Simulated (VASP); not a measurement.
# Tc3Rh (Pm-3m) in VASP: further runs

Runs on Tc3Rh. Level: PBEsol. Tasks: single point, relaxation of cell and atoms.

Everything below comes from runs of VASP 6.6.1. Logs are shortened: lines on timing, memory, paths and dates and some standing lists are left out, and cuts for length are marked.

### Step 1. The cell of the first run

Symmetry: Pm-3m, No. 221, cubic system. Conventional cell: a = 3.811 Å, b = 3.811 Å, c = 3.811 Å, α = 90.00°, β = 90.00°, γ = 90.00°. Rh (site symmetry m-3m) has 12 Tc at 2.69 Å within 3.6 Å. Tc (site symmetry 4/mmm) has 4 Rh at 2.69 Å and 8 Tc at 2.69 Å within 3.6 Å.

### Step 2. Single point, PBEsol

Input file INCAR:

```
PREC = Accurate
ENCUT = 520
EDIFF = 1E-6
ISMEAR = -1
SIGMA = 0.1
LREAL = F
LASPH = T
NELM = 60
ALGO = Normal
ISIF = 2
LWAVE = F
LCHARG = T
GGA = PS
LELF = T
LVHAR = T
NBANDS = 35
```

Input file KPOINTS:

```
regular mesh
0
Gamma
  7 7 7
```

Input file POSCAR:

```
Tc3Rh
1.0
    3.8112814536      0.0000000000      0.0000000000
    0.0000000000      3.8112814536      0.0000000000
    0.0000000000      0.0000000000      3.8112814536
Rh Tc
1 3
Direct
    0.0000000000      0.0000000000      0.0000000000
    0.0000000000      0.5000000000      0.5000000000
    0.5000000000      0.0000000000      0.5000000000
    0.5000000000      0.5000000000      0.0000000000
```

Potentials or basis: VASP PAW PBE potentials, release 64 (Rh_pv, Tc_pv).

Command:

```bash
$ cat potpaw_PBE.64/Rh_pv/POTCAR potpaw_PBE.64/Tc_pv/POTCAR > POTCAR
$ mpirun -np 1 vasp_std > vasp.out
```

OUTCAR:

```text
PREC = Accurate
   ENCUT = 520
   EDIFF = 1E-6
   ISMEAR = -1
   LREAL = F
   LASPH = T
   NELM = 60
   ISIF = 2
   GGA = PS

 ion  position               nearest neighbor table
   1  0.000  0.000  0.000-   2 2.69   3 2.69   4 2.69   2 2.69   3 2.69   2 2.69   4 2.69   2 2.69
                             3 2.69   4 2.69   3 2.69   4 2.69
   2  0.000  0.500  0.500-   1 2.69   3 2.69   4 2.69   1 2.69   4 2.69   1 2.69   3 2.69   1 2.69
                             3 2.69   4 2.69   4 2.69   3 2.69
   3  0.500  0.000  0.500-   1 2.69   2 2.69   4 2.69   1 2.69   4 2.69   2 2.69   4 2.69   4 2.69
                             1 2.69   2 2.69   1 2.69   2 2.69
   4  0.500  0.500  0.000-   1 2.69   2 2.69   3 2.69   2 2.69   3 2.69   1 2.69   3 2.69   3 2.69
                             1 2.69   2 2.69   2 2.69   1 2.69

  LATTYP: Found a simple cubic cell.
 ALAT       =     3.8112814536

  Lattice vectors:

 A1 = (   3.8112814536,   0.0000000000,   0.0000000000)
 A2 = (   0.0000000000,   3.8112814536,   0.0000000000)
 A3 = (   0.0000000000,   0.0000000000,   3.8112814536)

Analysis of symmetry for initial positions (statically):
=====================================================================
 Subroutine PRICEL returns:
 Original cell was already a primitive cell.

 Routine SETGRP: Setting up the symmetry group for a
 simple cubic supercell.

 Subroutine GETGRP returns: Found 48 space group operations
 (whereof 48 operations were pure point group operations)
 out of a pool of 48 trial point group operations.

The static configuration has the point symmetry O_h .

Analysis of symmetry for dynamics (positions and initial velocities):
=====================================================================
 Subroutine PRICEL returns:
 Original cell was already a primitive cell.

 Routine SETGRP: Setting up the symmetry group for a
 simple cubic supercell.

 Subroutine GETGRP returns: Found 48 space group operations
 (whereof 48 operations were pure point group operations)
 out of a pool of 48 trial point group operations.

The dynamic configuration has the point symmetry O_h .

 Subroutine INISYM returns: Found 48 space group operations
 (whereof 48 operations are pure point group operations),
 and found     1 'primitive' translations

----------------------------------------------------------------------------------------

                                     Primitive cell

  volume of cell :      55.3622

  direct lattice vectors                    reciprocal lattice vectors
     3.811281454  0.000000000  0.000000000     0.262378943  0.000000000  0.000000000
     0.000000000  3.811281454  0.000000000     0.000000000  0.262378943  0.000000000
     0.000000000  0.000000000  3.811281454     0.000000000  0.000000000  0.262378943

  length of vectors
     3.811281454  3.811281454  3.811281454     0.262378943  0.262378943  0.262378943

  position of ions in fractional coordinates (direct lattice)
     0.000000000  0.000000000  0.000000000
     0.000000000  0.500000000  0.500000000
     0.500000000  0.000000000  0.500000000
     0.500000000  0.500000000  0.000000000

  ion indices of the primitive-cell ions
   primitive index   ion index
                 1           1
                 2           2
                 3           3
                 4           4

----------------------------------------------------------------------------------------

 KPOINTS: regular mesh

Automatic generation of k-mesh.
 Grid dimensions read from file:
 generate k-points for:    7    7    7

 Generating k-lattice:

  Cartesian coordinates                     Fractional coordinates (reciprocal lattice)
     0.037482706  0.000000000  0.000000000     0.142857143  0.000000000  0.000000000
     0.000000000  0.037482706  0.000000000     0.000000000  0.142857143  0.000000000
     0.000000000  0.000000000  0.037482706     0.000000000  0.000000000  0.142857143

  Length of vectors
     0.037482706  0.037482706  0.037482706

  Shift w.r.t. Gamma in fractional coordinates (k-lattice)
     0.000000000  0.000000000  0.000000000

 Subroutine IBZKPT returns following result:
 ===========================================

 Found     20 irreducible k-points:

 Following reciprocal coordinates:
            Coordinates               Weight
  0.000000  0.000000  0.000000      1.000000
  0.142857  0.000000  0.000000      6.000000
  0.285714  0.000000  0.000000      6.000000
  0.428571  0.000000  0.000000      6.000000
  0.142857  0.142857  0.000000     12.000000
  0.285714  0.142857  0.000000     24.000000
[... 12 lines left out ...]
  0.428571  0.428571  0.285714     24.000000
  0.428571  0.428571  0.428571      8.000000
   k-points           NKPTS =     20   k-points in BZ     NKDIM =     20   number of bands    NBANDS=     35
   number of dos      NEDOS =    301   number of ions     NIONS =      4
   total plane-waves  NPLWV =  21952
   dimension x,y,z NGX =    28 NGY =   28 NGZ =   28
   dimension x,y,z NGXF=    56 NGYF=   56 NGZF=   56
   ions per type =               1   3
   NGX,Y,Z   is equivalent  to a cutoff of  12.21, 12.21, 12.21 a.u.
   NGXF,Y,Z  is equivalent  to a cutoff of  24.43, 24.43, 24.43 a.u.
 SYSTEM =  unknown system
   PREC   = accura    normal or accurate (medium, high low for compatibility)
   ISTART =      0    job   : 0-new  1-cont  2-samecut
   ICHARG =      2    charge: 1-file 2-atom 10-const
   ISPIN  =      1    spin polarized calculation?
   LNONCOLLINEAR =      F non collinear calculations
   LSORBIT =      F    spin-orbit coupling
   LASPH  =      T    aspherical Exc in radial PAW
   ENCUT  =  520.0 eV  38.22 Ry    6.18 a.u.   7.09  7.09  7.09*2*pi/ulx,y,z
   NELM   =     60;   NELMIN=  2; NELMDL= -5     # of ELM steps
   EDIFF  = 0.1E-05   stopping-criterion for ELM
   LREAL  =      F    real-space projection
   EDIFFG = 0.1E-04   stopping-criterion for IOM
   NSW    =      0    number of steps for IOM
   IBRION =     -1    ionic relax: 0-MD 1-quasi-New 2-CG
   NFREE  =      0    steps in history (QN), initial steepest desc. (CG)
   ISIF   =      2    stress and relaxation
   ISYM   =      2    0-nonsym 1-usesym 2-fastsym
   POTIM  = 0.5000    time-step for ionic-motion
   TEBEG  =    0.0;   TEEND  =   0.0 temperature during run
   PSTRESS=    0.0 pullay stress
   NELECT =      54.0000    total number of electrons
   NUPDOWN=      -1.0000    fix difference up-down
   EMIN   =  10.00;   EMAX   =-10.00  energy-range for DOS
   EFERMI =   0.00;   METHOD = LEGACY
   ISMEAR =    -1;   SIGMA  =   0.10  broadening in eV -4-tet -1-fermi 0-gaus
   EFERMI_NEDOS =   21; number of points for ismear=-14 and -15
   IALGO  =     38    algorithm
   IMIX   =      4    mixing-type and parameters
     AMIX     =   0.40;   BMIX     =  1.00
     AMIX_MAG =   1.60;   BMIX_MAG =  1.00
  volume/ion in A,a.u.               =      13.84        93.40
  Fermi-wavevector in a.u.,A,eV,Ry     =   1.623560  3.068084 35.864246  2.635948
  Thomas-Fermi vector in A             =   2.716990
   LORBIT       =      0    0 simple, 1 ext, 2 COOP (PROOUT), +10 PAW based schemes
   GGA     = PS    functional components
   LHFCALC =     F    Hartree Fock is set to
   AEXX    =    0.0000 exact exchange contribution
   IVDW    =     0    specifies the selected vdW correction
   LEPSILON=     F    determine dielectric tensor
   LRPA    =     F    only Hartree local field effects (RPA)
 non-spin polarized calculation
  energy-cutoff  :      520.00
  volume of cell :       55.36
 maximum number of plane-waves:      1503
   NGX = 15   NGY = 15   NGZ = 15

 number of electron      54.0000014 magnetization

 Free energy of the ion-electron system (eV)
  ---------------------------------------------------
  ext. energy  EPLUGINS =         0.00000000
  ---------------------------------------------------
  free energy    TOTEN  =       -42.22847900 eV

  energy without entropy =      -42.11942270  energy(sigma->0) =      -42.17395085

 E-fermi :  12.9686     XC(G=0): -14.1559

 val. band max:       12.9507362698   @ k =   0.2857   0.1429   0.1429
 cond. band min:      13.0149748609   @ k =   0.0000   0.0000   0.0000
 fundamental gap:      0.0642385911
 Fermi energy:        12.9686246572

 k-point     1 :       0.0000    0.0000    0.0000
  band No.  band energies     occupation
      1     -33.7128      2.00000
      2     -33.7128      2.00000
      3     -33.7128      2.00000
      4     -26.5140      2.00000
      5     -26.5140      2.00000
      6     -26.5140      2.00000
[... 27 lines left out ...]
     34      16.6542      0.00000
     35      16.6542      0.00000

 k-point     2 :       0.1429    0.0000    0.0000
  band No.  band energies     occupation
      1     -33.7120      2.00000
      2     -33.7118      2.00000
      3     -33.7118      2.00000
      4     -26.4898      2.00000
      5     -26.4898      2.00000
      6     -26.4754      2.00000
[... 27 lines left out ...]
     34      16.5100      0.00000
     35      18.5537      0.00000

 k-point     3 :       0.2857    0.0000    0.0000
  band No.  band energies     occupation
      1     -33.7101      2.00000
      2     -33.7095      2.00000
      3     -33.7095      2.00000
      4     -26.4280      2.00000
      5     -26.4280      2.00000
      6     -26.3639      2.00000
[... 27 lines left out ...]
     34      16.5126      0.00000
     35      20.7173      0.00000

 k-point     4 :       0.4286    0.0000    0.0000
  band No.  band energies     occupation
      1     -33.7086      2.00000
      2     -33.7077      2.00000
      3     -33.7077      2.00000
      4     -26.3657      2.00000
      5     -26.3657      2.00000
      6     -26.1963      2.00000
[... 27 lines left out ...]
     34      16.5146      0.00000
     35      22.7522      0.00000

 k-point     5 :       0.1429    0.1429    0.0000
  band No.  band energies     occupation
      1     -33.7133      2.00000
      2     -33.7108      2.00000
      3     -33.7095      2.00000
      4     -26.5111      2.00000
      5     -26.4650      2.00000
      6     -26.3977      2.00000
[... 486 lines left out ...]
 k-point    18 :       0.4286    0.2857    0.2857
  band No.  band energies     occupation
      1     -33.7182      2.00000
      2     -33.7178      2.00000
      3     -33.7110      2.00000
      4     -26.6575      2.00000
      5     -26.3503      2.00000
      6     -26.3141      2.00000
[... 27 lines left out ...]
     34      16.0633      0.00000
     35      18.8647      0.00000

 k-point    19 :       0.4286    0.4286    0.2857
  band No.  band energies     occupation
      1     -33.7209      2.00000
      2     -33.7205      2.00000
      3     -33.7150      2.00000
      4     -26.7208      2.00000
      5     -26.4116      2.00000
      6     -26.3249      2.00000
[... 27 lines left out ...]
     34      16.6311      0.00000
     35      17.3154      0.00000

 k-point    20 :       0.4286    0.4286    0.4286
  band No.  band energies     occupation
      1     -33.7236      2.00000
      2     -33.7236      2.00000
      3     -33.7217      2.00000
      4     -26.8133      2.00000
      5     -26.4048      2.00000
      6     -26.3962      2.00000
[... 27 lines left out ...]
     34      16.0360      0.00000
     35      16.4600      0.00000

------------------------ aborting loop because EDIFF is reached ----------------------------------------

  FORCE on cell =-STRESS in cart. coord.  units (eV):
  Direction    XX          YY          ZZ          XY          YZ          ZX
  --------------------------------------------------------------------------------------
  -------------------------------------------------------------------------------------
  Total       -0.1950199     -0.1950199     -0.1950199     -0.0000000     -0.0000000      0.0000000
  in kB       -5.6438623     -5.6438623     -5.6438623     -0.0000000     -0.0000000      0.0000000
  external PRESSURE =      -5.6438623 kB  Pullay stress =       0.0000000 kB

 VOLUME and BASIS-vectors are now :
 -----------------------------------------------------------------------------
  energy-cutoff  :      520.00
  volume of cell :       55.36
      direct lattice vectors                 reciprocal lattice vectors
     3.811281454  0.000000000  0.000000000     0.262378943  0.000000000  0.000000000
     0.000000000  3.811281454  0.000000000     0.000000000  0.262378943  0.000000000
     0.000000000  0.000000000  3.811281454     0.000000000  0.000000000  0.262378943

 POSITION                                       TOTAL-FORCE (eV/Angst)
 -----------------------------------------------------------------------------------
      0.00000      0.00000      0.00000         0.000000      0.000000      0.000000
      0.00000      1.90564      1.90564         0.000000      0.000000      0.000000
      1.90564      0.00000      1.90564         0.000000      0.000000      0.000000
      1.90564      1.90564      0.00000         0.000000      0.000000      0.000000
 -----------------------------------------------------------------------------------
    total drift:                                0.000000      0.000000      0.000000

  FREE ENERGIE OF THE ION-ELECTRON SYSTEM (eV)
  ---------------------------------------------------
  free  energy   TOTEN  =       -42.2284790002 eV

  energy  without entropy=      -42.1194227009  energy(sigma->0) =      -42.17395085
```

Run time: 51 s. Hardware: 1 thread of Intel Xeon 8259CL, shared host; peak memory 0.17 GiB.

What came out:

```
Free energy            : -42.2285 eV
Pressure               : -0.6 GPa
Band gap on the k mesh : zero (bands 27 and 28 overlap by 3.27 eV)
```

Levels at points of the mesh, in eV from the Fermi level:
```tsv
k point	band 23	band 24	band 25	band 26	band 27	band 28	band 29	band 30	band 31	band 32
(0.00, 0.00, 0.00)	0.05	0.05	2.16	2.16	2.28	2.28	2.28	2.89	3.54	3.54
```

Caveat: the PAW data sets were made with another functional, which shifts forces and pressure a little.

### Step 3. Relaxation of cell and atoms, PBEsol

This run uses another cell than the first one, of 14.13 Å³/atom.

Input file INCAR:

```
SYSTEM = Tc3Rh
PREC = Accurate
ENCUT = 600
EDIFF = 1E-6
ISMEAR = -1
SIGMA = 0.1
LREAL = .False.
LASPH = .True.
NELM = 80
ALGO = Normal
ISIF = 3
LWAVE = .False.
LCHARG = .False.
GGA = PS
IBRION = 2
NSW = 60
EDIFFG = -0.02
```

Input file KPOINTS:

```
Automatic mesh
0
Gamma
  7 7 7
  0 0 0
```

Input file POSCAR:

```
Tc3Rh
1.0
    3.8375000000      0.0000000000      0.0000000000
    0.0000000000      3.8375000000      0.0000000000
    0.0000000000      0.0000000000      3.8375000000
Rh Tc
1 3
Direct
    0.0000000000      0.0000000000      0.0000000000
    0.0000000000      0.5000000000      0.5000000000
    0.5000000000      0.0000000000      0.5000000000
    0.5000000000      0.5000000000      0.0000000000
```

Potentials or basis: VASP PAW PBE potentials, release 64 (Rh_pv, Tc_pv).

Command:

```bash
$ cat potpaw_PBE.64/Rh_pv/POTCAR potpaw_PBE.64/Tc_pv/POTCAR > POTCAR
$ mpirun -np 1 vasp_std > vasp.out
```

Run time: 2.4 min. Hardware: 1 thread of Intel Xeon 8259CL, shared host; peak memory 0.21 GiB.

It converged, with:

```
Free energy                           : -42.2313 eV
Relaxed volume                        : 13.83 Å³/atom
Relaxed cell                          : a = 3.810 Å, b = 3.810 Å, c = 3.810 Å, α = 90.00°, β = 90.00°, γ = 90.00°
Space group after relaxing (to 0.1 Å) : Pm-3m (No. 221)
Energy gained by relaxing             : 6.7 meV/atom
Ionic steps                           : 3
Pressure after relaxing               : -0.2 GPa
Band gap on the k mesh                : zero (bands 27 and 28 overlap by 3.28 eV)
```

The path:
| step | energy change (eV) | largest force (eV/Å) | pressure (GPa) | volume (Å³) |
| --- | --- | --- | --- | --- |
| 1 | 0.0000 | 0.0000 | -6.87 | 56.51 |
| 2 | 0.2403 | 0.0000 | 25.52 | 51.70 |
| 3 | -0.0269 | 0.0000 | -0.17 | 55.31 |

Final structure:
```
CELL_PARAMETERS angstrom
3.81007 0.00000 0.00000
0.00000 3.81007 0.00000
0.00000 0.00000 3.81007
ATOMIC_POSITIONS crystal
Rh 0.00000 0.00000 0.00000
Tc 0.00000 0.50000 0.50000
Tc 0.50000 0.00000 0.50000
Tc 0.50000 0.50000 0.00000
```

Levels at points of the mesh, in eV from the Fermi level:
```tsv
k point	band 25	band 26	band 27	band 28	band 29	band 30
(0.00, 0.00, 0.00)	2.16	2.16	2.28	2.28	2.28	2.89
```

Caveat: the PAW data sets were made with another functional, which shifts forces and pressure a little.
